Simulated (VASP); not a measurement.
Data:

```yaml
crystal:
  lattice:
    - [1.86000, -3.22161, 0.00000]
    - [1.86000, 3.22161, 0.00000]
    - [0.00000, 0.00000, 5.70000]
  atoms:
    - { symbol: Mn, position: [0.00000, 0.00000, 0.50000], spin: 3.6 }
    - { symbol: Mn, position: [0.00000, 0.00000, 0.00000], spin: 3.6 }
    - { symbol: As, position: [0.33333, 0.66667, 0.25000] }
    - { symbol: As, position: [0.66667, 0.33333, 0.75000] }
```

The base run is PBE GGA with VASP's PBE PAW potentials (set 64) (plane waves; VASP). The other rows add a dispersion correction to it or change the functional, on the same potentials. Settings: 400 eV cut-off, 9×9×5 Γ-centred mesh, first-order Methfessel-Paxton smearing of 0.10 eV, potentials Mn_pv As.

The base run took about 40 core-seconds. Times come from single runs on busy shared machines, so they are rough: good to a factor of about 2.

| setting | cost over the base run | electronic steps | pressure (GPa) |
|---|---|---|---|
| IVDW = 13 | within a factor of 2 | 15 | -8.05 |
| IVDW = 12 | within a factor of 2 | 15 | -8.12 |
| IVDW = 11 | within a factor of 2 | 15 | -7.01 |
| base run | reference | 15 | -4.58 |
| AGGAC = 0.0, GGA = BO, LUSE_VDW = .TRUE., PARAM1 = 0.1833333333, PARAM2 = 0.22 | within a factor of 2 | 15 | -5.25 |
| GGA removed, LMIXTAU = .TRUE., METAGGA = TPSS | about 3 times | 17 | -6.22 |
| GGA removed, LMIXTAU = .TRUE., METAGGA = SCAN | about 3 times | 20 | -0.59 |

The compound is MnAs in the NiAs type structure. The same cell was used in every row and was not relaxed at any of these levels.
